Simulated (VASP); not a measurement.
# CaTlBr3 (P4/mmm) in VASP: single point with r2SCAN

Aim: the single point of CaTlBr3 with r2SCAN.

Everything below comes from runs of VASP 6.6.1. Logs are shortened: lines on timing, memory, paths and dates and some standing lists are left out, and cuts for length are marked.

### Step 1. The cell of the first run

It takes space group P4/mmm (No. 123, tetragonal). The conventional cell has a = 5.856 Å, b = 5.856 Å, c = 5.564 Å, α = 90.00°, β = 90.00°, γ = 90.00°. Tl (site symmetry 4/mmm) has 12 Br at 4.04 to 4.14 Å and 8 Ca at 4.99 Å within 5.3 Å. Within 3.7 Å of Ca (site symmetry 4/mmm) lie 6 Br at 2.78 to 2.93 Å. Within 3.7 Å of Br (site symmetry 4/mmm) lie 2 Ca at 2.78 Å. Br (site symmetry mmm) has 2 Ca at 2.93 Å and 4 Tl at 4.04 Å and 8 Br at 4.04 to 4.14 Å within 4.2 Å.

### Step 2. Single point, r2SCAN (epitaxial xy strain +4.0%)

File POSCAR:

```
CaTlBr3
1.0
    5.8562919815      0.0000000000      0.0000000000
    0.0000000000      5.8562919815      0.0000000000
    0.0000000000      0.0000000000      5.5638468718
Tl Ca Br
1 1 3
Direct
    0.0000000000      0.0000000000      0.0000000000
    0.5000000000      0.5000000000      0.5000000000
    0.5000000000      0.5000000000      0.0000000000
    0.5000000000      0.0000000000      0.5000000000
    0.0000000000      0.5000000000      0.5000000000
```

File INCAR.step1:

```
SYSTEM = CaTlBr3
ALGO = Normal ; EDIFF = 1E-4
ENCUT = 520 ; GGA = PE
ISMEAR = 0 ; LASPH = .TRUE.
LCHARG = .FALSE. ; LREAL = .FALSE.
LWAVE = .TRUE. ; NBANDS = 30
NELM = 100 ; PREC = Accurate
SIGMA = 0.01
```

File INCAR.step2:

```
SYSTEM = CaTlBr3
ALGO = Normal ; EDIFF = 1E-7
ENCUT = 520 ; ISIF = 2
ISMEAR = 0 ; ISTART = 1
LASPH = .TRUE. ; LCHARG = .FALSE.
LMIXTAU = .TRUE. ; LREAL = .FALSE.
LWAVE = .FALSE. ; METAGGA = R2SCAN
NBANDS = 30 ; NELM = 100
PREC = Accurate ; SIGMA = 0.01
```

File KPOINTS:

```
k-points
0
G
  4 4 4
  0 0 0
```

Potentials or basis: VASP PAW PBE potentials, release 64 (Tl_d, Ca_sv, Br).

Command:

```sh
cat potpaw_PBE.64/Tl_d/POTCAR potpaw_PBE.64/Ca_sv/POTCAR potpaw_PBE.64/Br/POTCAR > POTCAR
cp INCAR.step1 INCAR
mpirun -np 1 vasp_std > vasp.out
cp INCAR.step2 INCAR
mpirun -np 1 vasp_std > vasp.out
```

OUTCAR:

```text
SYSTEM = CaTlBr3
   EDIFF = 1E-7
   ENCUT = 520
   ISIF = 2
   ISMEAR = 0
   ISTART = 1
   LASPH = .TRUE.
   LREAL = .FALSE.
   METAGGA = R2SCAN
   NELM = 100
   PREC = Accurate

 ion  position               nearest neighbor table
   1  0.000  0.000  0.000-
   2  0.500  0.500  0.500-   3 2.78   3 2.78   5 2.93   4 2.93   4 2.93   5 2.93
   3  0.500  0.500  0.000-   2 2.78   2 2.78
   4  0.500  0.000  0.500-   2 2.93   2 2.93
   5  0.000  0.500  0.500-   2 2.93   2 2.93

  LATTYP: Found a simple tetragonal cell.
 ALAT       =     5.8562919815
 C/A-ratio  =     0.9500630927

  Lattice vectors:

 A1 = (   5.8562919815,   0.0000000000,   0.0000000000)
 A2 = (   0.0000000000,   5.8562919815,   0.0000000000)
 A3 = (   0.0000000000,   0.0000000000,   5.5638468718)

Analysis of symmetry for initial positions (statically):
=====================================================================
 Subroutine PRICEL returns:
 Original cell was already a primitive cell.

 Routine SETGRP: Setting up the symmetry group for a
 simple tetragonal supercell.

 Subroutine GETGRP returns: Found 16 space group operations
 (whereof 16 operations were pure point group operations)
 out of a pool of 16 trial point group operations.

The static configuration has the point symmetry D_4h.

Analysis of symmetry for dynamics (positions and initial velocities):
=====================================================================
 Subroutine PRICEL returns:
 Original cell was already a primitive cell.

 Routine SETGRP: Setting up the symmetry group for a
 simple tetragonal supercell.

 Subroutine GETGRP returns: Found 16 space group operations
 (whereof 16 operations were pure point group operations)
 out of a pool of 16 trial point group operations.

The dynamic configuration has the point symmetry D_4h.

 Subroutine INISYM returns: Found 16 space group operations
 (whereof 16 operations are pure point group operations),
 and found     1 'primitive' translations

----------------------------------------------------------------------------------------

                                     Primitive cell

  volume of cell :     190.8186

  direct lattice vectors                    reciprocal lattice vectors
     5.856291982  0.000000000  0.000000000     0.170756513  0.000000000  0.000000000
     0.000000000  5.856291982  0.000000000     0.000000000  0.170756513  0.000000000
     0.000000000  0.000000000  5.563846872     0.000000000  0.000000000  0.179731762

  length of vectors
     5.856291982  5.856291982  5.563846872     0.170756513  0.170756513  0.179731762

  position of ions in fractional coordinates (direct lattice)
     0.000000000  0.000000000  0.000000000
     0.500000000  0.500000000  0.500000000
     0.500000000  0.500000000  0.000000000
     0.500000000  0.000000000  0.500000000
     0.000000000  0.500000000  0.500000000

  ion indices of the primitive-cell ions
   primitive index   ion index
                 1           1
                 2           2
                 3           3
                 4           4
                 5           5

----------------------------------------------------------------------------------------

 KPOINTS: k-points

Automatic generation of k-mesh.
 Grid dimensions read from file:
 generate k-points for:    4    4    4

 Generating k-lattice:

  Cartesian coordinates                     Fractional coordinates (reciprocal lattice)
     0.042689128  0.000000000  0.000000000     0.250000000  0.000000000  0.000000000
     0.000000000  0.042689128  0.000000000     0.000000000  0.250000000  0.000000000
     0.000000000  0.000000000  0.044932940     0.000000000  0.000000000  0.250000000

  Length of vectors
     0.042689128  0.042689128  0.044932940

  Shift w.r.t. Gamma in fractional coordinates (k-lattice)
     0.000000000  0.000000000  0.000000000

 Subroutine IBZKPT returns following result:
 ===========================================

 Found     18 irreducible k-points:

 Following reciprocal coordinates:
            Coordinates               Weight
  0.000000  0.000000  0.000000      1.000000
  0.250000  0.000000  0.000000      4.000000
  0.500000  0.000000  0.000000      2.000000
  0.250000  0.250000  0.000000      4.000000
  0.500000  0.250000  0.000000      4.000000
  0.500000  0.500000  0.000000      1.000000
[... 10 lines left out ...]
  0.500000  0.250000  0.500000      4.000000
  0.500000  0.500000  0.500000      1.000000
   k-points           NKPTS =     18   k-points in BZ     NKDIM =     18   number of bands    NBANDS=     30
   number of dos      NEDOS =    301   number of ions     NIONS =      5
   total plane-waves  NPLWV =  96768
   dimension x,y,z NGX =    48 NGY =   48 NGZ =   42
   dimension x,y,z NGXF=    96 NGYF=   96 NGZF=   84
   ions per type =               1   1   3
   NGX,Y,Z   is equivalent  to a cutoff of  13.63, 13.63, 12.55 a.u.
   NGXF,Y,Z  is equivalent  to a cutoff of  27.25, 27.25, 25.10 a.u.
 SYSTEM =  CaTlBr3
   PREC   = accura    normal or accurate (medium, high low for compatibility)
   ISTART =      1    job   : 0-new  1-cont  2-samecut
   ICHARG =      0    charge: 1-file 2-atom 10-const
   ISPIN  =      1    spin polarized calculation?
   LNONCOLLINEAR =      F non collinear calculations
   LSORBIT =      F    spin-orbit coupling
   LASPH  =      T    aspherical Exc in radial PAW
   ENCUT  =  520.0 eV  38.22 Ry    6.18 a.u.  10.89 10.89 10.35*2*pi/ulx,y,z
   NELM   =    100;   NELMIN=  2; NELMDL=  0     # of ELM steps
   EDIFF  = 0.1E-06   stopping-criterion for ELM
   LREAL  =      F    real-space projection
   EDIFFG = 0.1E-05   stopping-criterion for IOM
   NSW    =      0    number of steps for IOM
   IBRION =     -1    ionic relax: 0-MD 1-quasi-New 2-CG
   NFREE  =      0    steps in history (QN), initial steepest desc. (CG)
   ISIF   =      2    stress and relaxation
   ISYM   =      2    0-nonsym 1-usesym 2-fastsym
   POTIM  = 0.5000    time-step for ionic-motion
   TEBEG  =    0.0;   TEEND  =   0.0 temperature during run
   PSTRESS=    0.0 pullay stress
   NELECT =      44.0000    total number of electrons
   NUPDOWN=      -1.0000    fix difference up-down
   EMIN   =  10.00;   EMAX   =-10.00  energy-range for DOS
   EFERMI =   0.00;   METHOD = LEGACY
   ISMEAR =     0;   SIGMA  =   0.01  broadening in eV -4-tet -1-fermi 0-gaus
   EFERMI_NEDOS =   21; number of points for ismear=-14 and -15
   IALGO  =     38    algorithm
   IMIX   =      4    mixing-type and parameters
     AMIX     =   0.40;   BMIX     =  1.00
     AMIX_MAG =   1.60;   BMIX_MAG =  1.00
  volume/ion in A,a.u.               =      38.16       257.54
  Fermi-wavevector in a.u.,A,eV,Ry     =   1.003889  1.897074 13.711847  1.007792
  Thomas-Fermi vector in A             =   2.136469
   LORBIT       =      0    0 simple, 1 ext, 2 COOP (PROOUT), +10 PAW based schemes
   METAGGA = R2SCAN    functional components
   LHFCALC =     F    Hartree Fock is set to
   AEXX    =    0.0000 exact exchange contribution
   IVDW    =     0    specifies the selected vdW correction
   LEPSILON=     F    determine dielectric tensor
   LRPA    =     F    only Hartree local field effects (RPA)
 non-spin polarized calculation
 Gauss-broadening in eV      SIGMA  =   0.01
  energy-cutoff  :      520.00
  volume of cell :      190.82
 maximum number of plane-waves:      5176
 NGX is ok and might be reduce to    48
   NGX = 21   NGY = 21   NGZ = 21

 number of electron      44.0000000 magnetization

 Free energy of the ion-electron system (eV)
  ---------------------------------------------------
  ext. energy  EPLUGINS =         0.00000000
  ---------------------------------------------------
  free energy    TOTEN  =      -108.52145302 eV

  energy without entropy =     -108.52145302  energy(sigma->0) =     -108.52145302

 E-fermi :  -0.6424     XC(G=0):  -7.9953

 val. band max:       -0.7690904481   @ k =   0.5000   0.0000   0.5000
 cond. band min:       2.8270792297   @ k =   0.0000   0.0000   0.5000
 fundamental gap:      3.5961696778
 Fermi energy:        -0.6423735767

 k-point     1 :       0.0000    0.0000    0.0000
  band No.  band energies     occupation
      1     -41.3754      2.00000
      2     -21.5318      2.00000
      3     -21.5151      2.00000
      4     -21.5151      2.00000
      5     -14.2753      2.00000
      6     -13.9429      2.00000
[... 22 lines left out ...]
     29       5.4084      0.00000
     30       5.7519      0.00000

 k-point     2 :       0.2500    0.0000    0.0000
  band No.  band energies     occupation
      1     -41.3753      2.00000
      2     -21.5318      2.00000
      3     -21.5213      2.00000
      4     -21.5150      2.00000
      5     -14.2397      2.00000
      6     -13.9337      2.00000
[... 22 lines left out ...]
     29       5.7272      0.00000
     30       6.0122      0.00000

 k-point     3 :       0.5000    0.0000    0.0000
  band No.  band energies     occupation
      1     -41.3753      2.00000
      2     -21.5317      2.00000
      3     -21.5276      2.00000
      4     -21.5149      2.00000
      5     -14.2041      2.00000
      6     -13.9156      2.00000
[... 22 lines left out ...]
     29       5.7571      0.00000
     30       6.0443      0.00000

 k-point     4 :       0.2500    0.2500    0.0000
  band No.  band energies     occupation
      1     -41.3753      2.00000
      2     -21.5317      2.00000
      3     -21.5213      2.00000
      4     -21.5213      2.00000
      5     -14.2071      2.00000
      6     -13.9243      2.00000
[... 22 lines left out ...]
     29       5.9958      0.00000
     30       6.5229      0.00000

 k-point     5 :       0.5000    0.2500    0.0000
  band No.  band energies     occupation
      1     -41.3753      2.00000
      2     -21.5316      2.00000
      3     -21.5275      2.00000
      4     -21.5212      2.00000
      5     -14.1752      2.00000
      6     -13.9063      2.00000
[... 22 lines left out ...]
     29       6.0011      0.00000
     30       6.6593      0.00000
[... 328 lines left out ...]
     29       6.3241      0.00000
     30       8.0829      0.00000

 k-point    16 :       0.2500    0.2500    0.5000
  band No.  band energies     occupation
      1     -41.3752      2.00000
      2     -21.5591      2.00000
      3     -21.5209      2.00000
      4     -21.5209      2.00000
      5     -13.9955      2.00000
      6     -13.9814      2.00000
[... 22 lines left out ...]
     29       6.3991      0.00000
     30       6.6782      0.00000

 k-point    17 :       0.5000    0.2500    0.5000
  band No.  band energies     occupation
      1     -41.3752      2.00000
      2     -21.5590      2.00000
      3     -21.5271      2.00000
      4     -21.5208      2.00000
      5     -13.9941      2.00000
      6     -13.9330      2.00000
[... 22 lines left out ...]
     29       6.3455      0.00000
     30       7.5720      0.00000

 k-point    18 :       0.5000    0.5000    0.5000
  band No.  band energies     occupation
      1     -41.3752      2.00000
      2     -21.5589      2.00000
      3     -21.5270      2.00000
      4     -21.5270      2.00000
      5     -13.9933      2.00000
      6     -13.8919      2.00000
[... 22 lines left out ...]
     29       6.6765      0.00000
     30       6.6765      0.00000

------------------------ aborting loop because EDIFF is reached ----------------------------------------

  FORCE on cell =-STRESS in cart. coord.  units (eV):
  Direction    XX          YY          ZZ          XY          YZ          ZX
  --------------------------------------------------------------------------------------
  -------------------------------------------------------------------------------------
  Total       -2.1638396     -2.1638396      0.1165489      0.0000000     -0.0000000      0.0000000
  in kB      -18.1683313    -18.1683313      0.9785838      0.0000000     -0.0000000      0.0000000
  external PRESSURE =     -11.7860263 kB  Pullay stress =       0.0000000 kB

 VOLUME and BASIS-vectors are now :
 -----------------------------------------------------------------------------
  energy-cutoff  :      520.00
  volume of cell :      190.82
      direct lattice vectors                 reciprocal lattice vectors
     5.856291982  0.000000000  0.000000000     0.170756513  0.000000000  0.000000000
     0.000000000  5.856291982  0.000000000     0.000000000  0.170756513  0.000000000
     0.000000000  0.000000000  5.563846872     0.000000000  0.000000000  0.179731762

 POSITION                                       TOTAL-FORCE (eV/Angst)
 -----------------------------------------------------------------------------------
      0.00000      0.00000      0.00000         0.000000      0.000000      0.000000
      2.92815      2.92815      2.78192         0.000000      0.000000      0.000000
      2.92815      2.92815      0.00000         0.000000      0.000000      0.000000
      2.92815      0.00000      2.78192         0.000000      0.000000      0.000000
      0.00000      2.92815      2.78192         0.000000      0.000000      0.000000
 -----------------------------------------------------------------------------------
    total drift:                                0.000000     -0.000000     -0.000000

  FREE ENERGIE OF THE ION-ELECTRON SYSTEM (eV)
  ---------------------------------------------------
  free  energy   TOTEN  =      -108.5214530218 eV

  energy  without entropy=     -108.5214530218  energy(sigma->0) =     -108.52145302
```

It took 4.9 min on 1 thread of AMD EPYC 7R13 (Zen 3), shared host; peak memory 0.37 GiB.

Results:

| Property | Result |
| --- | --- |
| Free energy | -108.5215 eV |
| Pressure | -1.2 GPa |
| Band gap on the k mesh | 3.60 eV (least direct gap 4.03 eV) |

Stress tensor (GPa, compression positive):
```
-1.82  0.00  0.00
 0.00 -1.82  0.00
 0.00  0.00  0.10
```

Caveat: the cell differs from its parent crystal (epitaxial xy strain +4.0%); the PAW data sets were made with another functional, which shifts forces and pressure a little; spin-orbit coupling is left out, which moves the levels of the heavy elements.
